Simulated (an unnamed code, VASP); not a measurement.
# C ((5,5) graphene nanotube bundle) in two plane-wave programs

Aim: how closely do two programs agree when they are given the same cell, functional and k mesh? The cell is taken from a series of runs on this material, whose earlier steps may have relaxed, scaled, displaced or heated it; both programs get it as it stands.

Main program and level: unnamed code; plane waves, with VASP 6.6.1 beside it; PBE with D4.

### 1. The starting structure

The cell holds 80 atoms: 80 C. Its edges and angles: a = 10.081 Å, b = 10.081 Å, c = 9.721 Å, α = 90.0°, β = 90.0°, γ = 120.0°. It derives from C (graphene). As first built, before any earlier steps moved the atoms or strained the cell (in the runner's words): graphene sheet (a = 2.46 A) rolled into an (5,5) tube of diameter 6.78 A, 4 periods, hexagonal bundle with 3.3 A between walls; minimised with a classical potential (cell length normal to the plane free). The structure's axis is c.

### 2. VASP: single point, PBE with D4

A single point takes one fixed geometry, so differences don't come from the geometry; what else differs is listed under the comparison.

Lines of VASP's logs that name or quote its potential files are left out.

The input, INCAR:

```
SYSTEM = C
PREC = Accurate
ENCUT = 600
EDIFF = 1E-06
NELM = 120
ISMEAR = -1
SIGMA = 0.05
LREAL = Auto
ALGO = Normal
GGA = PE
IVDW = 13
NBANDS = 216
LORBIT = 11
LWAVE = .FALSE.
LCHARG = .FALSE.
ISIF = 2
LASPH = .TRUE.
GGA_COMPAT = .FALSE.
KPAR = 8
```

The input, POSCAR:

```
C
1.0
   10.0813500000      0.0000000000      0.0000000000
   -5.0406700000      8.7307000000      0.0000000000
    0.0000000000      0.0000000000      9.7205100000
C
80
Direct
    0.3702400000      0.0805100000      0.1311500000
    0.3866600000      0.1574200000      0.0061500000
    0.3677300000      0.2864200000      0.0061500000
    0.3342600000      0.3334400000      0.1311500000
    0.2269300000      0.3837000000      0.1311500000
    0.1567700000      0.3837000000      0.2561500000
    0.9991800000      0.3334400000      0.0061500000
    0.9186900000      0.2864200000      0.1311500000
    0.7707600000      0.1574200000      0.1311500000
    0.7102700000      0.0805100000      0.2561500000
    0.6297600000      0.9194900000      0.0061500000
    0.6133400000      0.8425800000      0.1311500000
    0.6322700000      0.7135800000      0.1311500000
    0.6657400000      0.6665600000      0.2561500000
    0.7730700000      0.6163000000      0.2561500000
    0.8432300000      0.6163000000      0.1311500000
    0.0008200000      0.6665600000      0.1311500000
    0.0813100000      0.7135800000      0.2561500000
    0.2292400000      0.8425800000      0.2561500000
    0.2897300000      0.9194900000      0.1311500000
    0.3702400000      0.0805100000      0.3811500000
    0.3866600000      0.1574200000      0.2561500000
    0.3677300000      0.2864200000      0.2561500000
    0.3342600000      0.3334400000      0.3811500000
    0.2269300000      0.3837000000      0.3811500000
    0.1567700000      0.3837000000      0.5061500000
    0.9991800000      0.3334400000      0.2561500000
    0.9186900000      0.2864200000      0.3811500000
    0.7707600000      0.1574200000      0.3811500000
    0.7102700000      0.0805100000      0.5061500000
    0.6297600000      0.9194900000      0.2561500000
    0.6133400000      0.8425800000      0.3811500000
    0.6322700000      0.7135800000      0.3811500000
    0.6657400000      0.6665600000      0.5061500000
    0.7730700000      0.6163000000      0.5061500000
    0.8432300000      0.6163000000      0.3811500000
    0.0008200000      0.6665600000      0.3811500000
    0.0813100000      0.7135800000      0.5061500000
    0.2292400000      0.8425800000      0.5061500000
    0.2897300000      0.9194900000      0.3811500000
    0.3702400000      0.0805100000      0.6311500000
    0.3866600000      0.1574200000      0.5061500000
    0.3677300000      0.2864200000      0.5061500000
    0.3342600000      0.3334400000      0.6311500000
    0.2269300000      0.3837000000      0.6311500000
    0.1567700000      0.3837000000      0.7561500000
    0.9991800000      0.3334400000      0.5061500000
    0.9186900000      0.2864200000      0.6311500000
    0.7707600000      0.1574200000      0.6311500000
    0.7102700000      0.0805100000      0.7561500000
    0.6297600000      0.9194900000      0.5061500000
    0.6133400000      0.8425800000      0.6311500000
    0.6322700000      0.7135800000      0.6311500000
    0.6657400000      0.6665600000      0.7561500000
    0.7730700000      0.6163000000      0.7561500000
    0.8432300000      0.6163000000      0.6311500000
    0.0008200000      0.6665600000      0.6311500000
    0.0813100000      0.7135800000      0.7561500000
    0.2292400000      0.8425800000      0.7561500000
    0.2897300000      0.9194900000      0.6311500000
    0.3702400000      0.0805100000      0.8811500000
    0.3866600000      0.1574200000      0.7561500000
    0.3677300000      0.2864200000      0.7561500000
    0.3342600000      0.3334400000      0.8811500000
    0.2269300000      0.3837000000      0.8811500000
    0.1567700000      0.3837000000      0.0061500000
    0.9991800000      0.3334400000      0.7561500000
    0.9186900000      0.2864200000      0.8811500000
    0.7707600000      0.1574200000      0.8811500000
    0.7102700000      0.0805100000      0.0061500000
    0.6297600000      0.9194900000      0.7561500000
    0.6133400000      0.8425800000      0.8811500000
    0.6322700000      0.7135800000      0.8811500000
    0.6657400000      0.6665600000      0.0061500000
    0.7730700000      0.6163000000      0.0061500000
    0.8432300000      0.6163000000      0.8811500000
    0.0008200000      0.6665600000      0.8811500000
    0.0813100000      0.7135800000      0.0061500000
    0.2292400000      0.8425800000      0.0061500000
    0.2897300000      0.9194900000      0.8811500000
```

The input, KPOINTS:

```
Automatic mesh
0
Gamma
4 4 4
0 0 0
```

The projector-augmented-wave data sets are C (PBE family, release 64).

Launch:

```bash
$ mpirun -np 8 vasp_std
```

Numbers of over 12 decimals in the logs are rounded to 6 here.

The program printed:

```text
[banner, memory and clock lines left out]
running    8 mpi-ranks, on    1 nodes
[...]
|                                                                             |
|           W    W    AA    RRRRR   N    N  II  N    N   GGGG   !!!           |
|           W    W   A  A   R    R  NN   N  II  NN   N  G    G  !!!           |
|           W    W  A    A  R    R  N N  N  II  N N  N  G       !!!           |
|           W WW W  AAAAAA  RRRRR   N  N N  II  N  N N  G  GGG   !            |
|           WW  WW  A    A  R   R   N   NN  II  N   NN  G    G                |
|           W    W  A    A  R    R  N    N  II  N    N   GGGG   !!!           |
|                                                                             |
|     For optimal performance we recommend to set                             |
|       NCORE = 2 up to number-of-cores-per-socket                            |
|     NCORE specifies how many cores store one orbital (NPAR=cpu/NCORE).      |
|     This setting can greatly improve the performance of VASP for DFT.       |
|     The default, NCORE=1 might be grossly inefficient on modern             |
|     multi-core architectures or massively parallel machines. Do your        |
|     Unfortunately you need to use the default for GW and RPA                |
|     calculations (for HF NCORE is supported but not extensively tested      |
|     yet).                                                                   |
|                                                                             |

 LDA part: xc-table for (Slater+PW92), standard interpolation
 POSCAR, INCAR and KPOINTS ok, starting setup
[...]
entering main loop
       N       E                     dE             d eps       ncg     rms          rms(c)
DAV:   1     0.180895371227E+04    0.18090E+04   -0.17219E+05  9136   0.152E+03
DAV:   2    -0.583574496006E+03   -0.23925E+04   -0.22638E+04 11416   0.321E+02
DAV:   3    -0.773417222947E+03   -0.18984E+03   -0.18720E+03 10728   0.890E+01
DAV:   4    -0.778235186047E+03   -0.48180E+01   -0.47954E+01 11392   0.154E+01
[...]
DAV:  14    -0.722810084846E+03    0.25123E-04   -0.22163E-05 10288   0.984E-03    0.598E-03
DAV:  15    -0.722810083699E+03    0.11478E-05   -0.42726E-06  8192   0.467E-03    0.241E-03
DAV:  16    -0.722810084562E+03   -0.86323E-06   -0.51900E-07  6784   0.170E-03
   1 F= -.73445179E+03 E0= -.73443274E+03  d E =-.381150E-01
```

Parts of OUTCAR (step 2):

```text
  FREE ENERGIE OF THE ION-ELECTRON SYSTEM (eV)
  ---------------------------------------------------
  free  energy   TOTEN  =      -734.4517933844 eV

  energy  without entropy=     -734.4136783887  energy(sigma->0) =     -734.43273589

[... 1 further part left out ...]
```

The run ends at a pressure of 9.22 GPa, with forces up to 0.37 eV/Å.

### 3. The unnamed code: single point, PBE with D4

The unnamed code runs on its default PAW (the set named soft_2) files.

The same cell, functional, mesh and smearing now go to the unnamed code, which takes its cutoff from its data sets.

The input, input.yaml:

```yaml
crystal:
  lattice:
    - [10.08135, 0.0, 0.0]
    - [-5.04067, 8.7307, 0.0]
    - [0.0, 0.0, 9.72051]
  atoms:
    - { symbol: C, position: [0.37024, 0.08051, 0.13115] }
    - { symbol: C, position: [0.38666, 0.15742, 0.00615] }
    - { symbol: C, position: [0.36773, 0.28642, 0.00615] }
    - { symbol: C, position: [0.33426, 0.33344, 0.13115] }
    - { symbol: C, position: [0.22693, 0.3837, 0.13115] }
    - { symbol: C, position: [0.15677, 0.3837, 0.25615] }
    - { symbol: C, position: [0.99918, 0.33344, 0.00615] }
    - { symbol: C, position: [0.91869, 0.28642, 0.13115] }
    - { symbol: C, position: [0.77076, 0.15742, 0.13115] }
    - { symbol: C, position: [0.71027, 0.08051, 0.25615] }
    - { symbol: C, position: [0.62976, 0.91949, 0.00615] }
    - { symbol: C, position: [0.61334, 0.84258, 0.13115] }
    - { symbol: C, position: [0.63227, 0.71358, 0.13115] }
    - { symbol: C, position: [0.66574, 0.66656, 0.25615] }
    - { symbol: C, position: [0.77307, 0.6163, 0.25615] }
    - { symbol: C, position: [0.84323, 0.6163, 0.13115] }
    - { symbol: C, position: [0.00082, 0.66656, 0.13115] }
    - { symbol: C, position: [0.08131, 0.71358, 0.25615] }
    - { symbol: C, position: [0.22924, 0.84258, 0.25615] }
    - { symbol: C, position: [0.28973, 0.91949, 0.13115] }
    - { symbol: C, position: [0.37024, 0.08051, 0.38115] }
    - { symbol: C, position: [0.38666, 0.15742, 0.25615] }
    - { symbol: C, position: [0.36773, 0.28642, 0.25615] }
    - { symbol: C, position: [0.33426, 0.33344, 0.38115] }
    - { symbol: C, position: [0.22693, 0.3837, 0.38115] }
    - { symbol: C, position: [0.15677, 0.3837, 0.50615] }
    - { symbol: C, position: [0.99918, 0.33344, 0.25615] }
    - { symbol: C, position: [0.91869, 0.28642, 0.38115] }
    - { symbol: C, position: [0.77076, 0.15742, 0.38115] }
    - { symbol: C, position: [0.71027, 0.08051, 0.50615] }
    - { symbol: C, position: [0.62976, 0.91949, 0.25615] }
    - { symbol: C, position: [0.61334, 0.84258, 0.38115] }
    - { symbol: C, position: [0.63227, 0.71358, 0.38115] }
    - { symbol: C, position: [0.66574, 0.66656, 0.50615] }
    - { symbol: C, position: [0.77307, 0.6163, 0.50615] }
    - { symbol: C, position: [0.84323, 0.6163, 0.38115] }
    - { symbol: C, position: [0.00082, 0.66656, 0.38115] }
    - { symbol: C, position: [0.08131, 0.71358, 0.50615] }
    - { symbol: C, position: [0.22924, 0.84258, 0.50615] }
    - { symbol: C, position: [0.28973, 0.91949, 0.38115] }
    - { symbol: C, position: [0.37024, 0.08051, 0.63115] }
    - { symbol: C, position: [0.38666, 0.15742, 0.50615] }
    - { symbol: C, position: [0.36773, 0.28642, 0.50615] }
    - { symbol: C, position: [0.33426, 0.33344, 0.63115] }
    - { symbol: C, position: [0.22693, 0.3837, 0.63115] }
    - { symbol: C, position: [0.15677, 0.3837, 0.75615] }
    - { symbol: C, position: [0.99918, 0.33344, 0.50615] }
    - { symbol: C, position: [0.91869, 0.28642, 0.63115] }
    - { symbol: C, position: [0.77076, 0.15742, 0.63115] }
    - { symbol: C, position: [0.71027, 0.08051, 0.75615] }
    - { symbol: C, position: [0.62976, 0.91949, 0.50615] }
    - { symbol: C, position: [0.61334, 0.84258, 0.63115] }
    - { symbol: C, position: [0.63227, 0.71358, 0.63115] }
    - { symbol: C, position: [0.66574, 0.66656, 0.75615] }
    - { symbol: C, position: [0.77307, 0.6163, 0.75615] }
    - { symbol: C, position: [0.84323, 0.6163, 0.63115] }
    - { symbol: C, position: [0.00082, 0.66656, 0.63115] }
    - { symbol: C, position: [0.08131, 0.71358, 0.75615] }
    - { symbol: C, position: [0.22924, 0.84258, 0.75615] }
    - { symbol: C, position: [0.28973, 0.91949, 0.63115] }
    - { symbol: C, position: [0.37024, 0.08051, 0.88115] }
    - { symbol: C, position: [0.38666, 0.15742, 0.75615] }
    - { symbol: C, position: [0.36773, 0.28642, 0.75615] }
    - { symbol: C, position: [0.33426, 0.33344, 0.88115] }
    - { symbol: C, position: [0.22693, 0.3837, 0.88115] }
    - { symbol: C, position: [0.15677, 0.3837, 0.00615] }
    - { symbol: C, position: [0.99918, 0.33344, 0.75615] }
    - { symbol: C, position: [0.91869, 0.28642, 0.88115] }
    - { symbol: C, position: [0.77076, 0.15742, 0.88115] }
    - { symbol: C, position: [0.71027, 0.08051, 0.00615] }
    - { symbol: C, position: [0.62976, 0.91949, 0.75615] }
    - { symbol: C, position: [0.61334, 0.84258, 0.88115] }
    - { symbol: C, position: [0.63227, 0.71358, 0.88115] }
    - { symbol: C, position: [0.66574, 0.66656, 0.00615] }
    - { symbol: C, position: [0.77307, 0.6163, 0.00615] }
    - { symbol: C, position: [0.84323, 0.6163, 0.88115] }
    - { symbol: C, position: [0.00082, 0.66656, 0.88115] }
    - { symbol: C, position: [0.08131, 0.71358, 0.00615] }
    - { symbol: C, position: [0.22924, 0.84258, 0.00615] }
    - { symbol: C, position: [0.28973, 0.91949, 0.88115] }
kpoints:
  mp_grid: { grid: [4, 4, 4] }
hamiltonian:
  xc: pbe
  dispersion: d4
scf:
  occupations: { method: fermi_dirac, width: 0.05 }
output:
  forces: true
  stress: true
  populations: true
  dos:
    method: { smearing: { sigma: 0.1 } }
    de: 0.1
    projected: { site_lists: { C: [C] } }
  eigenvalues: true
```

Launch:

```bash
$ dft run input.yaml --threads 5 --pin off --max-ram 76800MiB --backend cuda --events-out ev --progress --plain --runs-dir out
```

The program printed:

```text
Engine: dft, x86_64-unknown-linux-gnu
Pseudopotentials: kind: paw
Pseudopotential: C, paw, valence charge 4, recommended cutoff 420 eV (normal), C.paw
Functional definition: PBE
  parameter kappa = 0.804
  parameter beta = 0.066725
  exchange = pbe_x(kappa = kappa, mu = beta*pi^2/3)
  correlation = pbe_c(beta = beta)
device memory: the entry about to start is reckoned to put 16.6 GiB on a device that reports 70.0 GiB free
GPU FFT provider: cuFFT
GPU libraries: cuBLAS 13.8.2, cuFFT 12.4.0, cuSOLVER 12.3.4
Crystal: 80 atoms, lattice volume = 855.572 Å³
Basis set: ecut = 420 eV, 16749 PW (Γ), exchange–correlation on 144×144×144 points (8 copies of the dense FFT grid, shifted against one another)
Bands: 240, of which v1, the nominal top of the filled ones, is band 160 counted from 1 (159 counted from 0)
Symmetry: 32 space group operations
Space group: Cmcm (ITA 63), of the structure as read, at distance tolerance 9.5e-5 Å
k-points: 21 of 64
Non-local potential: C, projectors of the file, l = 0: 2, l = 1: 2, l = 2: 1
PAW form: soft (Blöchl's): semilocal exchange-correlation on the pseudo side does not see the compensation charge
PAW one-centre angular grid: C, 110 points (default); XC on 64 Gauss nodes
Initial density: superposition of atomic densities (neutral atoms: chi_scale 0, normalization atom), corrected by the library's trained network
Initial wavefunctions: pseudopotential atomic-orbital guess
GPU buffer pool allocated for 373248 grid points (all kernels)
GPU transforms: local potential and band sums: pruned to the plane-wave sphere, on 72×72×72
Functional: x = pbe(κ = 0.804, μ = 0.219515), c = pbe(β = 0.066725)
SCF iter   1: F=—  HF=-20071.682298 eV  |F-HF|=—  |Δ(HF+E_count)|=         —  Δρ=4.90e-3  dr2=1.63e-1  ethr=1.77e-3  ⟨swp⟩=8.9  Hψ=25493  notcnv=0  defer=971
preconditioner: auto → LDOS  [insulator: Δε(μ)=0.113 eV  Ē_g=15.250 eV  σ=0.050 eV  W_gap=0.51  n_scr=198 (ndim 8)  ℏωp=22.7 eV  f_vac=0.207  D(μ)=4.65/eV (n_scr^D=20)  ε∞_Penn≈3.2  β→1.0]
SCF iter   2: F=—  HF=-20071.784582 eV  |F-HF|=—  |Δ(HF+E_count)|=   1.02e-1  Δρ=2.27e-3  dr2=1.31e-1  ethr=5.09e-5  ⟨swp⟩=2.5  Hψ=10550  notcnv=0  defer=1421
SCF iter   3: F=—  HF=-20071.748424 eV  |F-HF|=—  |Δ(HF+E_count)|=   3.62e-2  Δρ=6.77e-4  dr2=1.06e-2  ethr=4.09e-5  ⟨swp⟩=2.0  Hψ=6401  notcnv=0  defer=1421
SCF iter   4: F=—  HF=-20071.745437 eV  |F-HF|=—  |Δ(HF+E_count)|=   2.99e-3  Δρ=1.71e-4  dr2=3.34e-4  ethr=3.32e-6  ⟨swp⟩=2.0  Hψ=6178  notcnv=0  defer=1421
SCF iter   5: F=—  HF=-20071.747209 eV  |F-HF|=—  |Δ(HF+E_count)|=   1.77e-3  Δρ=3.22e-5  dr2=7.53e-6  ethr=1.05e-7  ⟨swp⟩=2.0  Hψ=6648  notcnv=0  defer=1421
SCF iter   6: F=—  HF=-20071.747715 eV  |F-HF|=—  |Δ(HF+E_count)|=   5.06e-4  Δρ=6.28e-6  dr2=2.30e-7  ethr=2.35e-9  ⟨swp⟩=2.0  Hψ=6984  notcnv=0  defer=1421
SCF iter   7: F=-20071.747716 eV  HF=-20071.747716 eV  |F-HF|=1.48e-8  |Δ(HF+E_count)|=   4.03e-7  Δρ=1.37e-6  dr2=2.78e-8  ethr=3.13e-11  ⟨swp⟩=22.3  Hψ=38985  notcnv=0
SCF 1 converged in 7 iterations: F = -20071.747716 eV  dr2 = 2.78e-8
  greatest PAW one-centre occupation: 0.681 electrons in one spin orbital (limit 2), on the C atom at site 76 (counted from 0), in its partial waves of l = 0
SCF converged after 7 iterations
Free energy (F): -20071.747716 eV
Harris-Foulkes:  -20071.747716 eV  (|F-HF|=1.48e-8)
Internal energy: -20071.709613 eV  (E = F + TS)
E sigma→0 (E₀):  -20071.728664 eV
Entropy (-TS):   -0.038103 eV (-0.476 meV/atom)
Fermi energy:    5.250523 eV
--- Per-component energies (eV) ---
  E_band       = -1345.318205
  E_kinetic    = 7369.894229
  E_local      = -19205.950681  (includes V_loc(G=0)·N_el)
  E_nonlocal   = 2208.545028
  E_hartree    = 6810.471604
  E_xc         = -3862.738450
  E_vxc        = -4783.720021  (∫ρ·V_xc dr)
  E_paw        = -7956.364673  (= ΣΔE_a)
  E_vpaw       = -555.033464  (= ΣTr[D̂ρ^β])
  E_aug_tail   = 0.000696  (compensation charges beyond the density's cutoff)
  E_ewald      = -5423.920434
  E_disp       = -11.646932  (pairwise vdW)
  E_smearing   = -0.038103  (= −TS)
  E_closure    = 0.000000  (closes the sum)
  Σ components = -20071.747716   (vs F -20071.747716, Δ=0.00e0)
--- Forces (eV/Å), atoms counted from 1 ---
  atom   1  C      0.33336061     0.06020734     0.00000000
  atom   2  C      0.25378700     0.11452098    -0.00000000
  atom   3  C      0.25220270     0.21365062    -0.00000000
  atom   4  C      0.13998603     0.32667729     0.00000000
  atom   5  C      0.05189644     0.29614607    -0.00000000
  atom   6  C     -0.05189627     0.29614610     0.00000000
  atom   7  C     -0.13998584     0.32667737     0.00000000
  atom   8  C     -0.25220258     0.21365076    -0.00000000
  atom   9  C     -0.25378693     0.11452113     0.00000000
  atom  10  C     -0.33336058     0.06020753     0.00000000
  atom  11  C     -0.33336061    -0.06020734     0.00000000
[...]
k-point 2: bands = [... 156 lower, 3.7946, 3.7946, 4.1748, 4.1748, 6.0148, 6.0148, 6.3480, 6.3480, ... 76 higher]
  k-point 20: bands = [... 156 lower, 3.7103, 3.7103, 4.3800, 4.3800, 6.1425, 6.1425, 6.2876, 6.2876, ... 76 higher]
--- Löwdin populations: 80 sites ---
  site symbol       q [e]
     0      C      3.9609
     1      C      3.9591
     2      C      3.9609
     3      C      3.9606
     4      C      3.9594
     5      C      3.9594
     6      C      3.9606
     7      C      3.9609
     8      C      3.9591
     9      C      3.9609
    10      C      3.9609
    11      C      3.9591
    12      C      3.9609
    13      C      3.9606
    14      C      3.9594
    15      C      3.9594
    16      C      3.9606
    17      C      3.9609
    18      C      3.9591
    19      C      3.9609
    20      C      3.9609
    21      C      3.9591
    22      C      3.9609
    23      C      3.9606
[...]
72      C      3.9609
    73      C      3.9606
    74      C      3.9594
    75      C      3.9594
    76      C      3.9606
    77      C      3.9609
    78      C      3.9591
    79      C      3.9609
  spilling = 0.009955 (of n_electrons = 320.000000)
```

Run time: 8.1 s. Hardware: 1 × NVIDIA H100 80GB HBM3 with 5 threads of AMD EPYC 7R13 (Zen 3), shared host; peak memory 1.5 GiB.

### 4. Differences

Known differences besides the potentials themselves: the cutoff is 420 eV in the unnamed code and 600 eV in VASP (PREC = Accurate, projectors in real space). Total energies have different zeros and are not compared.

The two programs side by side:

| quantity | unnamed code | VASP | difference |
| --- | --- | --- | --- |
| pressure (GPa) | 9.17 | 9.22 | -0.06 |

Forces on 10 of the 80 atoms, those with the largest forces and the largest differences (eV/Å; atoms numbered as in POSCAR):

| atom | unnamed code x, y, z | VASP x, y, z |
| --- | --- | --- |
| C2 | 0.254, 0.115, 0.000 | 0.267, 0.120, 0.000 |
| C4 | 0.140, 0.327, 0.000 | 0.148, 0.338, 0.000 |
| C7 | -0.140, 0.327, 0.000 | -0.148, 0.338, 0.000 |
| C9 | -0.254, 0.115, 0.000 | -0.267, 0.120, 0.000 |
| C12 | -0.254, -0.115, 0.000 | -0.267, -0.120, 0.000 |
| C14 | -0.140, -0.327, 0.000 | -0.148, -0.338, 0.000 |
| C17 | 0.140, -0.327, 0.000 | 0.148, -0.338, 0.000 |
| C24 | 0.140, 0.327, 0.000 | 0.148, 0.338, 0.000 |
| C27 | -0.140, 0.327, 0.000 | -0.148, 0.338, 0.000 |
| C37 | 0.140, -0.327, 0.000 | 0.148, -0.338, 0.000 |

The forces differ by 8.3 meV/Å r.m.s., which is 4.3 % of the r.m.s. force of 0.194 eV/Å (both taken over all components). Where the cell holds vacuum, a pressure given here is an average over it and none of the material.

### 5. What came out

| Property | Result |
| --- | --- |
| r.m.s. force difference (single point, PBE with D4) | 8.3 meV/Å |

**Reading.** The r.m.s. force difference is 8.3 meV/Å (single point, PBE with D4), within the 12 meV/Å picked in this series as the mark of a large difference. Such differences can come from data sets, numerical settings and the points named under the comparisons, not from the functional's error against experiment.

[Lines on the potential files, build, host, timing and source positions are cut from VASP's logs without a mark.]

[Logs are printed without paths, hosts, clocks, repeated set-up lines and the standing remarks that a program may print on its own settings, such as how far it seeks lower states.]

[Hosts, paths, dates, database ids (printed as entryN), source tags and the programs' standing remarks are cut or masked in the printed files.]

[VASP runs that did not converge can be left out without a line of their own.]
